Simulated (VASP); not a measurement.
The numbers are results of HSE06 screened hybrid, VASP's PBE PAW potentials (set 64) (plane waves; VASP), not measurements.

The cell is a generated model of amorphous B2O3, not a crystal. It holds one defect: a boron with only two oxygen neighbours, one of them a terminal oxygen. The atoms are held fixed, and forces of up to about 1 eV/Å remain at this level.

Input for VASP

### INCAR
```
! general
SYSTEM    =  B28O42
PREC      =  Normal
ENCUT     =  500
LREAL     =  Auto
LASPH     =  .TRUE.
ISYM      =  0

! electronic loop
EDIFF     =  1E-5
NELM      =  50
NELMIN    =  4
ALGO      =  Normal

! smearing
ISMEAR    =  0
SIGMA     =  0.05

! functional
GGA       =  PE
LHFCALC   =  .TRUE.
AEXX      =  0.25
HFSCREEN  =  0.2
PRECFOCK  =  Fast

! output
LWAVE     =  .FALSE.
LCHARG    =  .FALSE.
LORBIT    =  11
NEDOS     =  601
```

POSCAR:
```
B28O42
1
    9.0289337013     0.0898277851     0.1787171495
    0.0633366717    10.3733054381    -0.0529191772
    0.2027772161    -0.0549702094    10.4017759666
B O
28 42
Direct
  0.4659623698   0.7355804042   0.3723246077
  0.6306439844   0.0857575555   0.2284892627
  0.1487467422   0.9980052947   0.8684813351
  0.8860294039   0.9740451473   0.8964094823
  0.8871653101   0.0931273852   0.5832832241
  0.8419097103   0.4427106761   0.4337127600
  0.0658267974   0.6935077312   0.6386255649
  0.5472627181   0.4530129954   0.1778776886
  0.8353905365   0.2404693849   0.2812369876
  0.8470422824   0.3276620552   0.6351252773
  0.1173084811   0.5191007141   0.7789960492
  0.9911951963   0.8795735127   0.5083421612
  0.6794834451   0.0128506294   0.7447440144
  0.4839340746   0.1762035013   0.5352894236
  0.9992286637   0.8048211945   0.2676515445
  0.9439299240   0.5714155554   0.2541838039
  0.5067251403   0.6906553380   0.1257600008
  0.4343907643   0.7308151926   0.8987165338
  0.6697979704   0.3425813010   0.8360705527
  0.4835122421   0.9698726363   0.4047982537
  0.4006055548   0.5024854602   0.3914215286
  0.6163363552   0.2406629136   0.0523345946
  0.4061087761   0.9542830414   0.7876902484
  0.0355246493   0.3457436315   0.1491343359
  0.2091116755   0.5101853017   0.5610473422
  0.0442862565   0.9294315857   0.0704937748
  0.2065275685   0.3938591887   0.9662520390
  0.4460179724   0.4837281152   0.8788196209
  0.4604525257   0.8467214874   0.4477242776
  0.1075826717   0.4652011146   0.8983667047
  0.7549919076   0.0508437877   0.6362207277
  0.4837086364   0.7619940040   0.0182224928
  0.7460633596   0.9689747619   0.8524469461
  0.9774243297   0.0111031399   0.5110579464
  0.9200370687   0.2215152696   0.5811257212
  0.5317329401   0.2781473174   0.5771418025
  0.8463995989   0.4413304132   0.5653058045
  0.5271741143   0.0193050751   0.7425468457
  0.7496192768   0.1320719242   0.2900152326
  0.9631699678   0.6927865204   0.2040799972
  0.0503531493   0.6374159147   0.7587436540
  0.4310429895   0.0704078484   0.4860506464
  0.8687567285   0.5567847161   0.3705067530
  0.0072627468   0.0186300399   0.8242247616
  0.5839320515   0.4517896561   0.8279866414
  0.3950526413   0.6077935273   0.8655157502
  0.5919733721   0.1235484553   0.1084223749
  0.3574482992   0.3930992638   0.9391091542
  0.6414964918   0.2453377021   0.9233544600
  0.4113425634   0.8248132145   0.8116523082
  0.9050297871   0.9314434287   0.0202198757
  0.9511749005   0.2435521418   0.1906983031
  0.4525564471   0.6201847537   0.4334755059
  0.0075585320   0.8142084433   0.6224900237
  0.6259747691   0.3491807538   0.1291675698
  0.7946399473   0.3231711481   0.7594833883
  0.2710000788   0.0192774568   0.7909604233
  0.1537190522   0.3180244843   0.0653280398
  0.0099412333   0.4722013998   0.1838390459
  0.9856305731   0.8090999957   0.3980645362
  0.2874747208   0.4476444134   0.4620287426
  0.5489197432   0.9921755231   0.2885946351
  0.8030471771   0.3350716953   0.3686425383
  0.4739693431   0.7482764519   0.2415760570
  0.1901163253   0.4512801873   0.6784310572
  0.1673411455   0.9563251434   0.9932261667
  0.5629831526   0.5666208613   0.1120170296
  0.4570465623   0.4366698928   0.2856286836
  0.0610246098   0.9027424704   0.1976228863
  0.1462730918   0.6299866864   0.5400013389
```

File KPOINTS:
```
Automatic mesh
0
G
 1 1 1
0 0 0
```

POTCAR, in this order: B O (PBE.64 set). Program: vasp_gam. Read from the step before: WAVECAR.

The resulting files:

OSZICAR:
```
       N       E                     dE             d eps       ncg     rms          rms(c)
DAV:   1    -0.673874042204E+03   -0.67387E+03   -0.89752E+00   456   0.993E+00    0.262E+00
DAV:   2    -0.673929195561E+03   -0.55153E-01   -0.52287E-01   472   0.172E+00    0.174E+00
DAV:   3    -0.673881361907E+03    0.47834E-01   -0.93935E-02   472   0.702E-01    0.101E+00
DAV:   4    -0.673874799602E+03    0.65623E-02   -0.18619E-02   464   0.310E-01    0.624E-01
DAV:   5    -0.673872167422E+03    0.26322E-02   -0.22032E-03   472   0.144E-01    0.351E-01
DAV:   6    -0.673871317847E+03    0.84958E-03   -0.81176E-04   464   0.906E-02    0.190E-01
DAV:   7    -0.673871067282E+03    0.25056E-03   -0.14060E-04   464   0.428E-02    0.107E-01
DAV:   8    -0.673870979926E+03    0.87356E-04   -0.39509E-05   360   0.236E-02    0.631E-02
DAV:   9    -0.673870949991E+03    0.29936E-04   -0.17544E-05   296   0.159E-02    0.373E-02
DAV:  10    -0.673870939046E+03    0.10945E-04   -0.71969E-06   280   0.106E-02    0.223E-02
DAV:  11    -0.673870934520E+03    0.45262E-05   -0.29246E-06   280   0.753E-03
   1 F= -.67387093E+03 E0= -.67387093E+03  d E =-.704562E-12
```

File OUTCAR:
```
------------------------ aborting loop because EDIFF is reached ----------------------------------------
  volume of cell :      973.77
      direct lattice vectors                 reciprocal lattice vectors
     9.028933701  0.089827785  0.178717150     0.110804718 -0.000687583 -0.002163714
     0.063336672 10.373305438 -0.052919177    -0.000969630  0.096409903  0.000528399
     0.202777216 -0.054970209 10.401775967    -0.001908714  0.000502300  0.096177293
 POSITION                                       TOTAL-FORCE (eV/Angst)
 -----------------------------------------------------------------------------------
      4.32923      7.65179      3.91719        -0.077277      0.114273      0.040077
      5.74581      0.93368      2.48486        -0.012975     -0.025619     -0.036788
      1.58234     10.31823      9.00752         0.088090     -0.021993      0.084381
      8.24336     10.13438      9.43105        -0.003994     -0.071706      0.025298
      8.13433      1.01367      6.22080        -0.035881      0.055581     -0.044189
      7.71753      4.64416      4.63842        -0.022001      0.058353     -0.012363
      0.76777      7.16478      6.61790         0.044161     -0.083593      0.053843
      5.00596      4.73862      1.92408        -0.060013     -0.009794      0.102133
      7.61494      2.55404      3.06194         0.019205     -0.068505     -0.077907
      7.79743      3.44011      6.74047         0.019138     -0.009464      0.005120
      1.25001      5.35251      8.09644         0.007160     -0.042354      0.003789
      9.10823      9.18518      5.41826        -0.037705      0.047199      0.164276
      6.28684      0.15340      7.86742        -0.120952     -0.015889      0.008820
      4.48911      1.84186      5.64512         0.227655      0.529650      0.170140
      9.12722      8.42370      2.92004         0.083390     -0.025542     -0.070570
      8.61041      5.99829      2.78242         0.081261      0.041805     -0.027696
      4.64443      7.20298      1.36214        -0.091089      0.063877     -0.033420
      4.15061      7.57059      9.38721        -0.053618      0.123714     -0.060616
      6.23880      3.56791      8.79819         0.049075     -0.112840     -0.003961
      4.50911     10.08197      4.24571         0.027584     -0.097416      0.008141
      3.72824      5.22690      4.11648        -0.046780      0.041896      0.134535
      5.59072      2.54896      0.64179        -0.007742     -0.019751      0.074042
      3.88690      9.89225      8.21546        -0.041192      0.016164     -0.042870
      0.37289      3.58150      1.53931        -0.003657      0.067208     -0.042592
      2.03414      5.28025      5.84626         0.037901     -0.034007     -0.149793
      0.47302      9.64138      0.69199         0.041553      0.013614      0.021147
      2.08560      4.05106     10.06680        -0.011220     -0.020664     -0.012865
      4.23591      5.00962      9.19540         0.011703     -0.008849     -0.038173
      4.30181      8.80005      4.69461         0.028603     -0.046560     -0.478490
      1.18299      4.78595      9.33922         0.372109     -0.002025     -0.087104
      6.94900      0.56026      6.75006         0.074601     -0.079212      0.228217
      4.41933      7.94685      0.23567        -0.152104     -0.396655      0.020214
      6.97039     10.07163      8.94902         0.281383      0.160140     -0.172917
      8.92943      0.17488      5.49001        -0.236391     -0.339522      0.158828
      8.43882      2.34855      6.19744        -0.259011     -0.048603      0.165355
      4.93563      2.90135      6.08361        -0.314446     -0.914949     -0.344572
      7.78467      4.62301      6.00810        -0.008491     -0.472423     -0.156876
      4.91161      0.20679      7.81700         0.251778     -0.238011      0.116309
      6.83544      1.42142      3.14365        -0.119622      0.259116     -0.293599
      8.78166      7.26179      2.25827         0.094683     -0.073839      0.444502
      0.64886      6.57492      7.86755         0.354369     -0.222656     -0.435026
      3.99488      0.74236      5.12910         0.409423     -0.023260     -0.172592
      7.95434      5.83337      3.97973         0.193251     -0.389300     -0.208245
      0.23389      0.14860      8.57371         0.020617     -0.228488      0.414264
      5.46880      4.69349      8.69298        -0.145094     -0.292195      0.227720
      3.78091      6.29274      9.04134         0.183564     -0.027934      0.199605
      5.37470      1.32882      1.22704         0.197858      0.371004      0.208062
      3.44270      4.05822      9.81148        -0.236217      0.364182     -0.035930
      5.99480      2.55183      9.70619         0.058686      0.333307     -0.019146
      3.93081      8.54837      8.47249         0.093085      0.050466      0.197442
      8.23455      9.74233      0.32278         0.380532      0.208716     -0.139625
      8.64219      2.60140      2.14070        -0.135736      0.364047      0.246345
      4.21328      6.45019      4.55698        -0.138801     -0.007582     -0.467643
      0.24604      8.41249      6.43327         0.140048     -0.246793     -0.350154
      5.70019      3.67129      1.43697        -0.148642     -0.021249     -0.112498
      7.34923      3.38198      8.02489        -0.222494      0.116916     -0.212678
      2.60845      0.18084      8.27481         0.065001     -0.304454      0.269913
      1.42131      3.30918      0.69017        -0.216198      0.451769     -0.169782
      0.15694      4.88908      1.88904        -0.195336     -0.105020      0.190920
      9.03116      8.45970      4.27391         0.080252      0.257730     -0.130304
      2.71763      4.64398      4.83361         0.114897      0.452125      0.106210
      5.07752     10.32558      3.04749         0.041794      0.316903      0.296449
      7.34663      3.52767      3.96032         0.274167      0.074308     -0.103438
      4.37582      7.79140      2.55793        -0.005438     -0.295981      0.070077
      1.88270      4.66105      7.06698        -0.178800      0.570257      0.044318
      1.77289      9.88069     10.31061        -0.557719      0.127917     -0.262780
      5.14174      5.92215      1.23581        -0.308300     -0.044230      0.255309
      4.21222      4.55506      3.02962         0.171428      0.376517     -0.178828
      0.64824      9.35904      2.01876        -0.357822     -0.275550     -0.172670
      1.47009      6.51850      5.60978        -0.057250     -0.264275      0.602898
 -----------------------------------------------------------------------------------
    total drift:                               -0.043003      0.166875     -0.028573
  FREE ENERGIE OF THE ION-ELECTRON SYSTEM (eV)
  ---------------------------------------------------
  free  energy   TOTEN  =      -673.8709345198 eV

  energy  without entropy=     -673.8709345198  energy(sigma->0) =     -673.87093452

  exchange ACFDT corr.  =         0.00000000  see jH, gK, PRB 81, 115126

 total charge

# of ion       s       p       d       tot
------------------------------------------
    1        0.724   1.396   0.000   2.120
    2        0.728   1.412   0.000   2.141
    3        0.731   1.399   0.000   2.130
    4        0.731   1.400   0.000   2.131
    5        0.723   1.396   0.000   2.118
    6        0.733   1.411   0.000   2.144
    7        0.732   1.400   0.000   2.132
    8        0.722   1.391   0.000   2.113
    9        0.725   1.397   0.000   2.122
   10        0.725   1.377   0.000   2.102
   11        0.731   1.395   0.000   2.126
   12        0.729   1.403   0.000   2.132
   13        0.722   1.398   0.000   2.120
   14        0.808   1.471   0.000   2.279
   15        0.728   1.409   0.000   2.137
   16        0.722   1.387   0.000   2.109
   17        0.728   1.405   0.000   2.133
   18        0.721   1.402   0.000   2.123
...
```
(Selected blocks of OUTCAR.)

OUTCAR:
```
 val. band max:       -3.6495100720   @ k =   0.0000   0.0000   0.0000

 cond. band min:       3.8218969962   @ k =   0.0000   0.0000   0.0000


 Fermi energy:        -3.4024619875

 k-point     1 :       0.0000    0.0000    0.0000
  band No.  band energies     occupation
      1     -25.3813      2.00000
      2     -25.2041      2.00000
      3     -25.1670      2.00000
      4     -25.1082      2.00000
      5     -25.0080      2.00000
      6     -24.8897      2.00000
      7     -24.8026      2.00000
      8     -24.7507      2.00000
      9     -24.6501      2.00000
     10     -24.5389      2.00000
     11     -24.4844      2.00000
     12     -24.3765      2.00000
     13     -24.3345      2.00000
     14     -24.2163      2.00000
     15     -24.1135      2.00000
     16     -24.0570      2.00000
     17     -23.9891      2.00000
     18     -23.8864      2.00000
     19     -23.7247      2.00000
     20     -23.6852      2.00000
     21     -23.6581      2.00000
     22     -23.5907      2.00000
     23     -23.5058      2.00000
     24     -23.4162      2.00000
     25     -23.2761      2.00000
     26     -23.2566      2.00000
     27     -23.2100      2.00000
     28     -23.1628      2.00000
     29     -23.1353      2.00000
     30     -23.1289      2.00000
     31     -23.0873      2.00000
     32     -23.0672      2.00000
     33     -23.0239      2.00000
     34     -22.9901      2.00000
     35     -22.9827      2.00000
     36     -22.9631      2.00000
     37     -22.9577      2.00000
     38     -22.9096      2.00000
     39     -22.8974      2.00000
     40     -22.8571      2.00000
     41     -22.8217      2.00000
     42     -21.7002      2.00000
     43     -13.3534      2.00000
     44     -13.1819      2.00000
     45     -13.0021      2.00000
     46     -12.9633      2.00000
     47     -12.8278      2.00000
     48     -12.7781      2.00000
     49     -12.6201      2.00000
     50     -12.4416      2.00000
     51     -12.3510      2.00000
...
```
